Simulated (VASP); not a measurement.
# 1T-TiSTe, 2 layers, AB: relaxation and electronic structure, part 3 of 3

Aim: model 1T-TiSTe, 2 layers, AB by a slab and find how far its highest filled level lies below the vacuum.

VASP 6.6.1; r2SCAN, no spin polarisation; plane waves and PAW (Te, Ti, S).

So far. Step 2 (Surface relaxation): The run ended after 7 ionic steps, 0.445 eV below its first step, once the forces on the free atoms met EDIFFG = -0.03. Step 3 (Vacuum level and density of states): The vacuum level lies 5.21 eV above the Fermi level at the upper face; the two faces differ by 0.41 eV, the step that the slab's dipole of 0.025 e·Å makes.

**4. Tunnelling image, filled states within 1 eV**

A partial density over this window, at constant height above the top atom, is the Tersoff-Hamann picture of a tunnelling image.

The input, INCAR:

```
SYSTEM = TiTeS
PREC = Normal
ENCUT = 300
EDIFF = 1E-05
NELM = 120
ISMEAR = -1
SIGMA = 0.05
LREAL = .FALSE.
ALGO = Normal
METAGGA = R2SCAN
LASPH = .TRUE.
NBANDS = 32
LWAVE = .FALSE.
LCHARG = .FALSE.
ISTART = 1
LPARD = .TRUE.
NBMOD = -3
EINT = -1 0
LSEPB = .FALSE.
LSEPK = .FALSE.
```

The input, POSCAR:

```
TiTeS
1.0
    3.5800000000      0.0000000000      0.0000000000
   -1.7900000000      3.1003709455      0.0000000000
    0.0000000000      0.0000000000     26.8934986580
Te Ti S
2 2 2
Direct
    0.6666666667      0.3333333333      0.3202821404
    0.0000000000      0.0000000000      0.5633061727
    0.0000000000      0.0000000000      0.3897637378
    0.3333333333      0.6666666667      0.6329160368
    0.3333333333      0.6666666667      0.4351988176
    0.6666666667      0.3333333333      0.6780030583
```

The input, KPOINTS:

```
Automatic mesh
0
Gamma
9 9 1
0 0 0
```

Potentials, in the order of the species: Te, Ti and S (PBE family, release 64).

The WAVECAR or CHGCAR of an earlier step is read.

On the command line:

```console
$ mpirun -np 2 vasp_std
```

The log of the run:

```text
[banner, memory and clock lines left out]
running    2 mpi-ranks, on    1 nodes
 distrk:  each k-point on    2 cores,    1 groups
 distr:  one band on    1 cores,    2 groups

 POSCAR found type information on POSCAR TeTiS
 POSCAR found :  3 types and       6 ions
|                                                                             |
|               ----> ADVICE to this user running VASP <----                  |
|                                                                             |
|     You enforced a specific xc type in the INCAR file but a different       |
|     [... a line on the potential file left out ...]
|     I HOPE YOU KNOW WHAT YOU ARE DOING!                                     |
|                                                                             |

 LDA part: xc-table for (None), standard interpolation
 found WAVECAR, reading the header
 POSCAR, INCAR and KPOINTS ok, starting setup
 FFT: planning ... GRIDC
 FFT: planning ... GRID_SOFT
 FFT: planning ... GRID
 reading WAVECAR
 the WAVECAR file was read successfully
Calculating partial charge density.
NDMOD =  -3
Energy range w.r.t. Fermi energy from INCAR:   -1.000   0.000
Efermi =   -0.327
No KPOINTS given: use all of them.

*****************************************************
* Parameters from pardens
*****************************************************

NBMOD is set to  -3
Selected energy range (EINT)   -1.3269  -0.3269
Selected all k-points to calculate charge density.
k-point no.    1; bands inside the range    0

k-point no.    2; bands inside the range    4
  13  14  15  16
k-point no.    3; bands inside the range    2
  15  16
k-point no.    4; bands inside the range    2
  15  16
k-point no.    5; bands inside the range    0

k-point no.    6; bands inside the range    2
  15  16
k-point no.    7; bands inside the range    0

k-point no.    8; bands inside the range    0

k-point no.    9; bands inside the range    0

k-point no.   10; bands inside the range    0

k-point no.   11; bands inside the range    0

k-point no.   12; bands inside the range    0

Finished calculating partial charge density.
VASP will stop now.
```

It took 2.4 s on 2 MPI ranks of AMD EPYC 7R43, shared host.

Parts of OUTCAR (step 4):

```text
The static configuration has the point symmetry C_3v.

 Found     12 irreducible k-points:

   NELECT =      32.0000    total number of electrons

[... 8 parts as in an earlier step ...]
```

Local density of states in the window along a and b. Constant height, 2.5 Å above the top atom.

Values in units of 1e-6 e/Å³, 12 rows by 16 columns, each cell a mean:
```
0.5 0.8 1.1 1.6 2.1 2.4 2.6 2.7 2.6 2.5 2.3 1.9 1.4 1.0 0.7 0.5
1.0 1.2 1.4 1.7 1.9 2.0 2.1 2.2 2.1 1.9 1.7 1.5 1.3 1.1 1.0 1.0
1.8 1.8 1.7 1.7 1.7 1.6 1.6 1.6 1.7 1.7 1.8 1.8 1.8 1.7 1.7 1.7
2.4 2.2 2.0 1.7 1.5 1.3 1.4 1.6 1.9 2.1 2.3 2.5 2.5 2.5 2.5 2.5
2.7 2.5 2.1 1.7 1.4 1.4 1.6 2.0 2.4 2.7 2.9 2.9 2.9 2.9 2.9 2.9
2.9 2.6 2.1 1.7 1.6 1.7 2.2 2.6 2.9 3.0 3.1 3.0 3.0 3.0 3.1 3.0
2.8 2.4 2.0 1.7 1.8 2.2 2.6 2.9 3.1 3.0 2.8 2.7 2.7 2.9 3.1 3.0
2.6 2.1 1.7 1.7 2.0 2.5 2.9 3.1 3.0 2.7 2.4 2.4 2.6 2.9 3.1 2.9
2.1 1.6 1.4 1.6 2.1 2.6 2.9 3.0 2.9 2.6 2.4 2.6 2.9 3.0 2.9 2.6
1.4 1.0 1.1 1.5 2.1 2.6 2.9 3.0 3.0 2.8 2.8 3.0 3.0 2.8 2.4 1.9
0.7 0.7 1.0 1.5 2.1 2.6 2.9 3.1 3.1 3.0 3.0 3.0 2.7 2.2 1.7 1.1
0.4 0.6 1.0 1.5 2.2 2.6 2.9 3.0 3.0 3.0 2.8 2.6 2.1 1.5 0.9 0.6
```
Columns: along a (fractional) from 0 to 0.969; rows upwards: along b (fractional) from 0 to 0.969.

Partial charge density in the ca plane at fractional y = 0.000, with atoms of Te and Ti within 0.2 Å of it. It is the smooth field of the valence electrons, not physical close to the nuclei.

Values in Å⁻³, 5 rows by 16 columns, each cell a mean:
```
0.00 0.00 0.00 0.00 0.00 0.01 0.02 0.10 0.03 0.00 0.00 0.01 0.01 0.01 0.00 0.00
0.00 0.00 0.00 0.00 0.00 0.02 0.02 0.01 0.01 0.00 0.00 0.01 0.02 0.02 0.01 0.00
0.00 0.00 0.00 0.00 0.00 0.02 0.02 0.01 0.01 0.00 0.00 0.00 0.01 0.02 0.00 0.01
0.00 0.00 0.00 0.00 0.00 0.01 0.02 0.02 0.01 0.00 0.00 0.01 0.03 0.02 0.01 0.00
0.00 0.00 0.00 0.00 0.00 0.00 0.01 0.13 0.03 0.00 0.00 0.01 0.00 0.01 0.00 0.00
```
Columns run along c (16.0 Å, from fractional 0.12 to 0.71 of the cell), rows up along a (3.6 Å). Atoms in or near the plane, at fractional coordinates: Te at (0.56, 0.00), Ti at (0.39, 0.00).

Shared out to the nearest atoms, the partial charge density (by size) has 51 % on Ti; its largest share on one atom is 26 % (Ti4), and it takes 4 of the 6 atoms to pass 80 %.

Between its 5th and 95th percentile the partial density varies by a factor of 3.7, which sets the contrast of the image.

**5. Tunnelling image, empty states within 1 eV**

A partial density over this window, at constant height above the top atom, is the Tersoff-Hamann picture of a tunnelling image.

INCAR, as its differences from that of step 4:

```diff
@@ -17,3 +17,3 @@
 NBMOD = -3
-EINT = -1 0
+EINT = 0 1
 LSEPB = .FALSE.
```

POSCAR is that of step 4.

KPOINTS is that of step 4.

The WAVECAR or CHGCAR of an earlier step is read.

On the command line:

```console
$ mpirun -np 2 vasp_std
```

The log of the run:

```text
 LDA part: xc-table for (None), standard interpolation
 found WAVECAR, reading the header
 POSCAR, INCAR and KPOINTS ok, starting setup
 FFT: planning ... GRIDC
 FFT: planning ... GRID_SOFT
 FFT: planning ... GRID
 reading WAVECAR
 the WAVECAR file was read successfully
Calculating partial charge density.
NDMOD =  -3
Energy range w.r.t. Fermi energy from INCAR:    0.000   1.000
Efermi =   -0.327
No KPOINTS given: use all of them.

NBMOD is set to  -3
Selected energy range (EINT)   -0.3269   0.6731
Selected all k-points to calculate charge density.
k-point no.    1; bands inside the range    8
  13  14  15  16  17  18  19  20
k-point no.    2; bands inside the range    2
  17  18
k-point no.    3; bands inside the range    2
  17  18
k-point no.    4; bands inside the range    2
  17  18
k-point no.    5; bands inside the range    2
  17  18
k-point no.    6; bands inside the range    2
  17  18
k-point no.    7; bands inside the range    2
  17  18
k-point no.    8; bands inside the range    2
  17  18
k-point no.    9; bands inside the range    2
  17  18
k-point no.   10; bands inside the range    2
  17  18
k-point no.   11; bands inside the range    2
  17  18
k-point no.   12; bands inside the range    3
  17  18  19
Finished calculating partial charge density.
VASP will stop now.

[... 3 parts as in an earlier step ...]
```

Elapsed: 2.8 s, on 2 MPI ranks.

Parts of OUTCAR (step 5):

```text
   NELECT =      32.0000    total number of electrons

[... 8 parts as in an earlier step ...]

[... 2 further parts left out ...]
```

Local density of states in the window along a and b. Constant height, 2.5 Å above the top atom.

Ten even steps from '0' (0.60 × 1e-4 e/Å³) to '9' (3.18 × 1e-4 e/Å³), each cell a mean:
```
00000011112222222222211111000000
00000001111111221111111100000000
00000000001111111110000000000110
11000000000000000000000001111111
11110000000000000000001111111111
11110000000000000000111122222222
22111000000000000011122233333332
22211000000000001112233344444433
32211000000000011223344555555443
32211000000001122334556666665544
33211000000011223445667777766554
32211000000112334567788888876654
32211000001123345678899998876554
32110000011233456789999998876543
21110000112234567889999998765543
21100001122345677899999987665432
11000011123345677889998876554322
11000111223445667888887765443221
10000111223445566777766554332211
00000111223344556666554433221110
00000111222334444444443322111100
00000111122233333333332221110000
```
Columns: along a (fractional) from 0 to 0.969; rows upwards: along b (fractional) from 0 to 0.969.

Partial charge density in the ca plane at fractional y = 0.000, with atoms of Te and Ti within 0.2 Å of it. It is the smooth field of the valence electrons, not physical close to the nuclei.

Ten steps, logarithmic in the rise over the least value, from '0' (-0.01 Å⁻³) to '9' (0.86 Å⁻³), each cell a mean:
```
22222222222222223468998643222222212222232222
22222222222222223346776443222223333322333222
22222222222222223334444332222222233333343332
22222222222222233323333222222222222334443333
22222222222222233222333222222222222334543343
22222222222222223333333332222222222333443333
22222222222222223335664433222222333333333322
22222222222222223457887543222223322322333222
22222222222222223479998753222222201222232222
```
Columns run along c (16.0 Å, from fractional 0.12 to 0.71 of the cell), rows up along a (3.6 Å). Atoms in or near the plane, at fractional coordinates: Te at (0.56, 0.00), Ti at (0.39, 0.00).

Shared out to the nearest atoms, the partial charge density (by size) has 75 % on Ti; its largest share on one atom is 38 % (Ti3), and it takes 3 of the 6 atoms to pass 80 %.

Between its 5th and 95th percentile the partial density varies by a factor of 4.1, which sets the contrast of the image.

**6. Putting the energies together**

This step: slab, r2SCAN; plane waves and PAW (VASP 6.6.1).

This step runs nothing: it gathers the runs above.

**7. What came out**

| Quantity | Value |
| --- | --- |
| work function of the clean slab | 5.21 eV |

In words: The work function is 5.21 eV at the upper face and 4.80 eV at the lower. The atom that ends on top (S) moved inwards by 0.16 Å, counted from the mean of all atoms. Spin-orbit coupling is left out, which matters for the heavy elements here. The cell in the plane was kept as given and was not relaxed here.

[Lines on the potential files, build, host, timing and source positions are cut from VASP's logs without a mark.]

[Logs are printed without paths, hosts, clocks, repeated set-up lines and the standing remarks that a program may print on its own settings, such as how far it seeks lower states.]

[Hosts, paths, dates, database ids (printed as entryN), source tags and the programs' standing remarks are cut or masked in the printed files.]

[Runs that stopped without an error message from VASP are left out.]

[In band tables of VASP the shares of atoms and orbitals are scaled to a sum of 1 inside the atoms' spheres.]
